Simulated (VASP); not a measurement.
These are LDA (Ceperley-Alder, Perdew-Zunger), VASP's LDA PAW potentials (set 64) (plane waves; VASP) values and carry that method's errors.

The input files of a VASP run:

**INCAR**
```
! general
SYSTEM  = Bi
PREC    = Accurate
ENCUT   = 400   ! plane-wave cut-off (eV)
LREAL   = F
LASPH   = T
ICHARG  = 11

! electronic loop
EDIFF   = 1E-7   ! SCF stop (eV)
NELM    = 100   ! most electronic steps
ALGO    = Normal
LMAXMIX = 4   ! l cut-off of mixed one-centre charges

! smearing
ISMEAR  = 0
SIGMA   = 0.05   ! width (eV)

! output
LWAVE   = F
LCHARG  = F
LORBIT  = 11
```

File KPOINTS:
```
k-points along high-symmetry lines
12
Line-mode
Reciprocal
  0.000000   0.000000   0.000000 ! GAMMA
 -0.500000  -0.500000  -0.500000 ! T

 -0.500000  -0.500000  -0.500000 ! T
 -0.240257  -0.759743  -0.500000 ! H_2

  0.240257  -0.500000  -0.240257 ! H_0
 -0.000000  -0.500000   0.000000 ! L

 -0.000000  -0.500000   0.000000 ! L
  0.000000   0.000000   0.000000 ! GAMMA

  0.000000   0.000000   0.000000 ! GAMMA
  0.370129  -0.370129   0.000000 ! S_0

 -0.000000  -0.629871  -0.370129 ! S_2
  0.000000  -0.500000  -0.500000 ! F

  0.000000  -0.500000  -0.500000 ! F
  0.000000   0.000000   0.000000 ! GAMMA
```

### POSCAR
```
Bi
1
    4.0449615976    -2.2470816335    -0.0231694555
    4.0449615976     2.2470816335    -0.0231694555
    2.8178051406     0.0000000000     3.6703679970
Bi
2
Direct
  0.2371943246   0.2371943246   0.2371943246
  0.7628056754   0.7628056754   0.7628056754
```

POTCAR, in this order: Bi_d (LDA.64 set). Program: vasp_std. Read from the step before: CHGCAR.

What VASP printed:

File OSZICAR:
```
       N       E                     dE             d eps       ncg     rms          rms(c)
DAV:   1     0.278407961990E+03    0.27841E+03   -0.14781E+04  3195   0.164E+03
DAV:   2     0.154305783140E+02   -0.26298E+03   -0.25837E+03  3222   0.422E+02
DAV:   3    -0.648167486153E+01   -0.21912E+02   -0.21309E+02  3709   0.147E+02
DAV:   4    -0.721272655476E+01   -0.73105E+00   -0.72780E+00  3777   0.296E+01
DAV:   5    -0.724441570848E+01   -0.31689E-01   -0.31687E-01  4318   0.540E+00
DAV:   6    -0.724519497482E+01   -0.77927E-03   -0.77926E-03  4385   0.747E-01
DAV:   7    -0.724520945282E+01   -0.14478E-04   -0.14478E-04  4277   0.965E-02
DAV:   8    -0.724520971273E+01   -0.25991E-06   -0.25958E-06  4409   0.139E-02
DAV:   9    -0.724520971578E+01   -0.30554E-08   -0.37137E-08  2306   0.203E-03
   1 F= -.72452097E+01 E0= -.72438512E+01  d E =-.271696E-02
```

File OUTCAR:
```
 val. band max:        6.5843276341   @ k =  -0.3583  -0.6417  -0.5000

 cond. band min:       6.5981221117   @ k =  -0.4528  -0.5472  -0.5000



 k-point     1 :       0.0000    0.0000    0.0000
  band No.  band energies     occupation
      1     -16.2977      2.00000
      2     -16.2977      2.00000
      3     -16.1256      2.00000
      4     -16.1256      2.00000
      5     -16.1142      2.00000
      6     -15.9158      2.00000
      7     -15.9070      2.00000
      8     -15.9070      2.00000
      9     -15.7703      2.00000
     10     -15.7703      2.00000
     11      -6.7274      2.00000
     12      -0.6589      2.00000
     13       5.1052      2.00000
     14       5.3337      2.00000
     15       5.3337      2.00000
     16       9.4351      0.00000
     17       9.7369      0.00000
     18       9.7369      0.00000
     19      12.2140      0.00000

 k-point     2 :      -0.0455   -0.0455   -0.0455
  band No.  band energies     occupation
      1     -16.2957      2.00000
      2     -16.2957      2.00000
      3     -16.1247      2.00000
      4     -16.1247      2.00000
      5     -16.1133      2.00000
      6     -15.9165      2.00000
      7     -15.9077      2.00000
      8     -15.9077      2.00000
      9     -15.7725      2.00000
     10     -15.7724      2.00000
     11      -6.7096      2.00000
     12      -0.7144      2.00000
     13       5.1293      2.00000
     14       5.3408      2.00000
     15       5.3408      2.00000
     16       9.3651      0.00000
     17       9.6712      0.00000
     18       9.6712      0.00000
     19      12.0326      0.00000

 k-point     3 :      -0.0909   -0.0909   -0.0909
  band No.  band energies     occupation
      1     -16.2900      2.00000
      2     -16.2900      2.00000
      3     -16.1221      2.00000
      4     -16.1221      2.00000
      5     -16.1108      2.00000
      6     -15.9188      2.00000
      7     -15.9099      2.00000
      8     -15.9099      2.00000
...
```

The density is held fixed in this step, so its total energy and stress have no physical meaning. Unless said otherwise, spin-orbit coupling is left out, though it shifts the bands of the heavy elements here.

The bands along this path are those of a metal, with no gap: the lines "val. band max" and "cond. band min" don't mark the edges of a real gap here.

The compound is Bi in the a7 structure. It was relaxed first, which changed the volume by -5 %.
